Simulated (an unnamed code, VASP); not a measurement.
# Cross-check of HfO2 (partly crystallised HfO2 at 9.10 g/cm^3) between VASP and the unnamed code, part 2 of 2

Aim: how closely do two programs agree when they are given the same cell, functional and k mesh? Of the first pair: The structure shown is the start of the unnamed-code relaxation below; VASP solves that cell, so the two are compared at the walk's first step.

VASP 6.6.1 and the unnamed code.

So far: The structure; the unnamed code: relaxation, PBE.

## 3. VASP: single point, PBE, start cell, pair 1

Level of this step: PBE; plane waves and PAW (Hf_pv, O) (VASP).

The same cell, functional and mesh now go to VASP, with its own data sets.

Lines of VASP's logs that name or quote its potential files are left out.

INCAR reads:

```
SYSTEM = HfO2
PREC = Accurate
ENCUT = 520
EDIFF = 1E-06
NELM = 120
ISMEAR = 0
SIGMA = 0.01
LREAL = Auto
ALGO = Normal
GGA = PE
NBANDS = 344
LASPH = .TRUE.
LORBIT = 11
LWAVE = .FALSE.
LCHARG = .FALSE.
ISIF = 2
GGA_COMPAT = .FALSE.
EFERMI = MIDGAP
NCORE = 2
```

POSCAR reads:

```
HfO2
1.0
    9.9973000000      0.0000000000      0.0000000000
    0.0000000000      9.9973000000      0.0000000000
    0.0000000000      0.0000000000      9.9973000000
Hf O
26 52
Direct
    0.7199443850      0.8823982475      0.6037230052
    0.4751883008      0.1056485251      0.0105228412
    0.8222119972      0.1405979614      0.8911806188
    0.1928920809      0.4179428446      0.0972962700
    0.6497954448      0.6582477269      0.3047522831
    0.9861662649      0.5939903774      0.4968641533
    0.0192451962      0.7702979805      0.8092484971
    0.8481389975      0.2049153271      0.5511688156
    0.3533454033      0.7328678743      0.0572254509
    0.6592279916      0.8163004011      0.9388434877
    0.3597571344      0.8088783972      0.6835245516
    0.9860762406      0.7068508497      0.1477799006
    0.5616016324      0.4359977194      0.9229491963
    0.1161513609      0.0295179699      0.0940453923
    0.0527742490      0.9219689316      0.4657157433
    0.7835815670      0.9902573695      0.2341332160
    0.4788993028      0.1817390695      0.6370119932
    0.5190001300      0.3139947786      0.2931691557
    0.6401828494      0.4960039211      0.5972212497
    0.2639612695      0.4783391516      0.7671371270
    0.1756974383      0.0971962430      0.7569343723
    0.1835395557      0.2553789523      0.3903954068
    0.4174427095      0.9577485921      0.3474037990
    0.9163074030      0.4556530263      0.8479989597
    0.3145549298      0.6007221950      0.4010982965
    0.8490792514      0.3183459534      0.2002140578
    0.2724435598      0.2747441809      0.7007792104
    0.9953187361      0.9150870735      0.2511778180
    0.4538825483      0.1132405750      0.2196493053
    0.6160163244      0.8746661599      0.2933892151
    0.7866423934      0.8023066228      0.1118802077
    0.3906754824      0.2402648715      0.4535024457
    0.3039320617      0.6117151631      0.6142958599
    0.5600912246      0.6386024227      0.9923579366
    0.9964890520      0.4570434017      0.1633341002
    0.1107899133      0.4002380643      0.9028037570
    0.7210046713      0.5076770728      0.7935942705
    0.6465045562      0.2848669141      0.5624218539
    0.9049443350      0.1233232973      0.1156512258
    0.4698168505      0.8934112210      0.9871165215
    0.4433196963      0.6734818401      0.2407650066
    0.9291008572      0.7867824313      0.5794764586
    0.3179358427      0.4119612295      0.2673021716
    0.2790353395      0.7083612575      0.8559811149
    0.0473427826      0.1111099997      0.5851980035
    0.8386664399      0.9982995409      0.4482210197
    0.1447290769      0.4553429426      0.4568833585
    0.7615456173      0.0667180139      0.7003090835
    0.9416642493      0.6302201594      0.9533974173
    0.0735798666      0.8440278875      0.0009902674
    0.2839366629      0.9029638002      0.1748272033
    0.6897262261      0.4567633261      0.2416152361
    0.0176547668      0.0717193642      0.8857691577
    0.8204115111      0.8351054785      0.8115591210
    0.6830744301      0.0294279455      0.0033709101
    0.9606193672      0.2568293439      0.3755313935
    0.1583427525      0.2222099967      0.1795484781
    0.7057705581      0.1890910546      0.2827863523
    0.0379502466      0.5767157132      0.7118121893
    0.5144789093      0.5019755334      0.4281455993
    0.8953417423      0.2800956258      0.7447510828
    0.4792393946      0.4534224241      0.7283866644
    0.5648625129      0.8109689616      0.7408800376
    0.5505786562      0.0115031058      0.5211507107
    0.5466976084      0.2132075660      0.8384563832
    0.2177587949      0.0398807678      0.4022986206
    0.3800226061      0.8015064067      0.4745281226
    0.1282446260      0.7229952087      0.4109209487
    0.5258919908      0.3058725856      0.0796915167
    0.8021665850      0.3332399748      0.9867664269
    0.8719754334      0.6560671381      0.3219069149
    0.1495303732      0.8842987607      0.6873655887
    0.8384163724      0.4576135557      0.5370249967
    0.6738819481      0.6918067878      0.5158992928
    0.3638982525      0.0201454393      0.7078711252
    0.3494943635      0.4668660538      0.9624598642
    0.2702629710      0.1025376852      0.9555179899
    0.1880407710      0.6282296220      0.1348964220
```

KPOINTS reads:

```
Automatic mesh
0
Gamma
1 1 1
0 0 0
```

The projector-augmented-wave data sets are Hf_pv and O (PBE family, release 64).

Command:

```console
$ mpirun -np 8 vasp_gam
```

Numbers of over 12 decimals in the logs are rounded to 6 here.

The log of the run:

```text
[banner, memory and clock lines left out]
running    8 mpi-ranks, on    1 nodes
[...]
LDA part: xc-table for (Slater+PW92), standard interpolation
 POSCAR, INCAR and KPOINTS ok, starting setup
[...]
entering main loop
       N       E                     dE             d eps       ncg     rms          rms(c)
DAV:   1     0.528958662043E+04    0.52896E+04   -0.36919E+05   688   0.174E+03
DAV:   2    -0.473081190441E+03   -0.57627E+04   -0.55592E+04   848   0.473E+02
DAV:   3    -0.921515660103E+03   -0.44843E+03   -0.44578E+03   800   0.116E+02
DAV:   4    -0.931628142157E+03   -0.10112E+02   -0.10075E+02   808   0.188E+01
[...]
DAV:  16    -0.779402800919E+03   -0.31082E-05   -0.11280E-05   752   0.728E-03    0.199E-02
DAV:  17    -0.779402802949E+03   -0.20306E-05   -0.70316E-06   704   0.493E-03    0.108E-02
DAV:  18    -0.779402802730E+03    0.21957E-06   -0.94301E-07   504   0.205E-03
   1 F= -.77940280E+03 E0= -.77940280E+03  d E =0.000000E+00
```

Parts of OUTCAR (step 3):

```text
  FREE ENERGIE OF THE ION-ELECTRON SYSTEM (eV)
  ---------------------------------------------------
  free  energy   TOTEN  =      -779.4028027297 eV

  energy  without entropy=     -779.4028027297  energy(sigma->0) =     -779.40280273
```

The run ends at a pressure of -14.95 GPa, with forces up to 1.1 eV/Å.

## 4. Side by side

Known differences besides the potentials themselves: fixed occupations in the unnamed code, narrow Gaussian smearing in VASP; the data sets hold 988 valence electrons in the unnamed code (on its default PAW (the set named soft_2) files) and 572 in VASP; the cutoff is 420 eV in the unnamed code and 520 eV in VASP (PREC = Accurate, projectors in real space). Total energies have different zeros and are not compared.

Forces on 10 of the 78 atoms, those with the largest forces and the largest differences (eV/Å; atoms numbered as in POSCAR):

| atom | unnamed code x, y, z | VASP x, y, z |
| --- | --- | --- |
| Hf4 | -0.986, 0.344, -0.137 | -1.001, 0.401, -0.128 |
| Hf5 | 0.309, -0.080, 0.872 | 0.287, -0.084, 0.923 |
| Hf7 | -0.869, -0.042, 0.244 | -0.904, -0.066, 0.290 |
| Hf13 | -0.277, 0.222, -0.335 | -0.366, 0.236, -0.379 |
| Hf18 | 0.581, -0.186, -0.652 | 0.539, -0.222, -0.706 |
| Hf19 | 0.952, -0.351, 0.271 | 0.962, -0.409, 0.264 |
| Hf22 | -0.273, 0.126, -0.863 | -0.249, 0.130, -0.912 |
| O58 | -0.310, -0.252, 0.085 | -0.245, -0.209, 0.009 |
| O68 | 0.306, 0.247, -0.084 | 0.248, 0.203, -0.008 |
| O74 | -0.219, -0.227, -0.796 | -0.223, -0.239, -0.804 |

The forces differ by 33 meV/Å r.m.s., which is 10.9 % of the r.m.s. force of 0.306 eV/Å (both taken over all components).

## 5. The unnamed code: relaxation, PBE

This run makes the geometry at which the two programs are then compared. The cell compared in this pair holds 911.20 Å³, against 999.19 Å³ for the pair before.

The structure compared here is the end of the unnamed-code relaxation.

This is the run of step 2 again, met here at its other cell.

## 6. VASP: single point, PBE, relaxed cell, pair 2

The same cell, functional and mesh now go to VASP, with its own data sets.

INCAR: that of step 3 with these lines changed.

```diff
@@ -2,3 +2,3 @@
 PREC = Accurate
-ENCUT = 520
+ENCUT = 600
 EDIFF = 1E-06
```

POSCAR reads:

```
HfO2
1.0
    9.7351050000      0.2409540000     -0.1525530000
    0.2409540000      9.5766500000     -0.2479800000
   -0.1525530000     -0.2479800000      9.7884450000
Hf O
26 52
Direct
    0.7201400000      0.8791200000      0.6062100000
    0.4660400000      0.0926000000      0.9962200000
    0.8137300000      0.1296000000      0.8912600000
    0.1911900000      0.4053500000      0.0857700000
    0.6608600000      0.6671400000      0.2728600000
    0.9834100000      0.5955800000      0.4947100000
    0.0298300000      0.8060600000      0.8227800000
    0.8512100000      0.2151800000      0.5560500000
    0.3611300000      0.7128000000      0.0574300000
    0.6627800000      0.7843100000      0.9295000000
    0.3618900000      0.8197000000      0.6912100000
    0.9888900000      0.6896800000      0.1455000000
    0.5751100000      0.4230600000      0.9326000000
    0.1363500000      0.0175800000      0.1400900000
    0.0486800000      0.9278500000      0.4676500000
    0.7811700000      0.9889200000      0.2236100000
    0.4812400000      0.1971200000      0.6471400000
    0.5175600000      0.3098400000      0.2875000000
    0.6291600000      0.5141000000      0.6028600000
    0.2641100000      0.4933000000      0.7643700000
    0.1688400000      0.1232300000      0.7657700000
    0.1761400000      0.2632000000      0.3956500000
    0.4239400000      0.9787400000      0.3625900000
    0.9181300000      0.4751400000      0.8092800000
    0.3152900000      0.6040600000      0.4033400000
    0.8535700000      0.3207900000      0.1950800000
    0.2788700000      0.2853700000      0.6865600000
    0.9848600000      0.9007600000      0.2548400000
    0.4529800000      0.1063900000      0.2029200000
    0.6139500000      0.8879700000      0.2958200000
    0.7761300000      0.7722300000      0.1209900000
    0.3901400000      0.1991900000      0.4429600000
    0.3348100000      0.6166900000      0.6164400000
    0.5677500000      0.6274400000      0.0262500000
    0.9927200000      0.4618800000      0.1360300000
    0.1152800000      0.3843900000      0.8823800000
    0.7116900000      0.5476900000      0.8142000000
    0.6508200000      0.2944800000      0.5628200000
    0.9071800000      0.1174100000      0.1050300000
    0.4667200000      0.8719100000      0.9600100000
    0.4473300000      0.6572300000      0.2522600000
    0.9239100000      0.7948400000      0.5750900000
    0.3086000000      0.3990700000      0.2723300000
    0.2629400000      0.7203100000      0.8513300000
    0.0688700000      0.1385500000      0.5686900000
    0.8447700000      0.0157400000      0.4439000000
    0.1552600000      0.4641100000      0.4755800000
    0.7668400000      0.0702000000      0.6901900000
    0.9498700000      0.6415200000      0.9428400000
    0.0754600000      0.8475500000      0.0223700000
    0.3051300000      0.8868400000      0.1756100000
    0.6802600000      0.4490400000      0.2386700000
    0.0053400000      0.0344300000      0.8530300000
    0.8162800000      0.8387900000      0.8070900000
    0.6826200000      0.0050800000      0.0098000000
    0.9486500000      0.2958400000      0.3852200000
    0.1323800000      0.2335000000      0.1915500000
    0.7056800000      0.1873600000      0.2753200000
    0.0592000000      0.5919400000      0.7100900000
    0.4938100000      0.4744200000      0.4443800000
    0.9061400000      0.2685400000      0.7565600000
    0.4865400000      0.4325900000      0.7374600000
    0.5731400000      0.7843800000      0.7223700000
    0.5517500000      0.0101300000      0.5409500000
    0.5720900000      0.1997900000      0.8477500000
    0.1913900000      0.0384300000      0.3563700000
    0.3638200000      0.8201700000      0.4788500000
    0.1238500000      0.7234400000      0.4116200000
    0.4987200000      0.3050400000      0.0778400000
    0.7772700000      0.3333000000      0.9827200000
    0.8779200000      0.6297700000      0.3166700000
    0.1550200000      0.9040900000      0.6743500000
    0.8456600000      0.4699000000      0.5933500000
    0.6716500000      0.6850700000      0.4863100000
    0.3703100000      0.0401800000      0.7419000000
    0.3500100000      0.4874700000      0.9599700000
    0.2514700000      0.1141200000      0.9758100000
    0.1942700000      0.6177700000      0.1433400000
```

KPOINTS is that of step 3.

Command:

```console
$ mpirun -np 8 vasp_gam
```

The log of the run:

```text
[... set-up lines as in an earlier step ...]
 entering main loop
       N       E                     dE             d eps       ncg     rms          rms(c)
DAV:   1     0.582105992820E+04    0.58211E+04   -0.40445E+05   688   0.198E+03
DAV:   2    -0.424300028423E+03   -0.62454E+04   -0.60111E+04   840   0.515E+02
DAV:   3    -0.921739868350E+03   -0.49744E+03   -0.49428E+03   800   0.126E+02
DAV:   4    -0.932664174518E+03   -0.10924E+02   -0.10888E+02   808   0.201E+01
[...]
DAV:  14    -0.785482275935E+03   -0.69868E-04   -0.22549E-04   800   0.356E-02    0.674E-02
DAV:  15    -0.785482291806E+03   -0.15871E-04   -0.79745E-05   808   0.173E-02    0.481E-02
DAV:  16    -0.785482291410E+03    0.39582E-06   -0.85011E-06   736   0.706E-03
   1 F= -.78548229E+03 E0= -.78548229E+03  d E =0.000000E+00
```

Parts of OUTCAR (step 6):

```text
  FREE ENERGIE OF THE ION-ELECTRON SYSTEM (eV)
  ---------------------------------------------------
  free  energy   TOTEN  =      -785.4822914102 eV

  energy  without entropy=     -785.4822914102  energy(sigma->0) =     -785.48229141
```

The run ends at a pressure of -3.26 GPa, with forces up to 0.11 eV/Å.

## 7. Comparison

What differs besides the data sets and the points named for the pairs above, as far as they apply: the data sets hold 988 valence electrons in the unnamed code (on its default PAW (the set named soft_2) files) and 572 in VASP; the cutoff is 420 eV in the unnamed code and 600 eV in VASP (PREC = Accurate, projectors in real space). Total energies have different zeros and are not compared.

The two programs side by side:

| quantity | unnamed code | VASP | difference |
| --- | --- | --- | --- |
| pressure (GPa) | 0.01 | -3.26 | +3.27 |
| gap on the k mesh (eV) | 4.239 | 4.199 | +0.040 |

Forces on 8 of the 78 atoms, those with the largest forces and the largest differences (eV/Å; atoms numbered as in POSCAR):

| atom | unnamed code x, y, z | VASP x, y, z |
| --- | --- | --- |
| Hf3 | -0.005, 0.006, -0.012 | 0.039, 0.022, -0.087 |
| Hf4 | 0.001, -0.009, 0.006 | -0.051, 0.067, 0.074 |
| Hf6 | 0.000, 0.001, -0.004 | 0.055, 0.081, 0.014 |
| Hf8 | 0.002, -0.003, 0.007 | 0.003, -0.050, 0.081 |
| Hf18 | 0.003, -0.006, -0.004 | -0.024, -0.016, -0.086 |
| Hf19 | -0.005, 0.017, -0.007 | -0.018, -0.077, -0.034 |
| O34 | -0.005, 0.002, -0.006 | -0.033, 0.036, -0.080 |
| O68 | -0.001, -0.002, 0.000 | -0.042, -0.038, 0.074 |

The forces differ by 36 meV/Å r.m.s., where the r.m.s. force is 0.004 eV/Å in the unnamed code and 0.036 eV/Å in VASP: the atoms lie near their places of rest in the unnamed code, so a percentage would say little (all taken over all components). A gap on the mesh is an upper bound, since the band edges may lie between its points; neither run holds spin-orbit coupling, which can move the band edges of a compound of Hf.

## 8. Results

| Quantity | Value |
| --- | --- |
| r.m.s. force difference (single point, PBE, start cell, pair 1) | 11 % of the r.m.s. force |
| r.m.s. force difference (single point, PBE, relaxed cell, pair 2) | 36 meV/Å |
| difference in pressure (single point, PBE, relaxed cell, pair 2) | 3.3 GPa |
| difference in gap on the k mesh (single point, PBE, relaxed cell, pair 2) | 0.040 eV |

In words: The r.m.s. force difference is 11 % of the r.m.s. force (single point, PBE, start cell, pair 1), beyond the 3 % picked in this series as the mark of a large difference. The data sets hold unlike numbers of valence electrons (988 in the unnamed code and 572 in VASP), so part of the differences may come from the potentials. What causes the difference of the single point, PBE, start cell, pair 1 pair stays open here. By the marks of this series, far apart in the single point, PBE, relaxed cell, pair 2 pair: the r.m.s. force difference, 36 meV/Å and the difference in pressure, 3.3 GPa. What causes the difference of the single point, PBE, relaxed cell, pair 2 pair stays open here. Such differences can come from data sets, numerical settings and the points named under the comparisons, not from the functional's error against experiment.

[Lines on the potential files, build, host, timing and source positions are cut from VASP's logs without a mark.]

[Logs are printed without paths, hosts, clocks, repeated set-up lines and the standing remarks that a program may print on its own settings, such as how far it seeks lower states.]

[Hosts, paths, dates, database ids (printed as entryN), source tags and the programs' standing remarks are cut or masked in the printed files.]

[VASP runs that did not converge can be left out without a line of their own.]
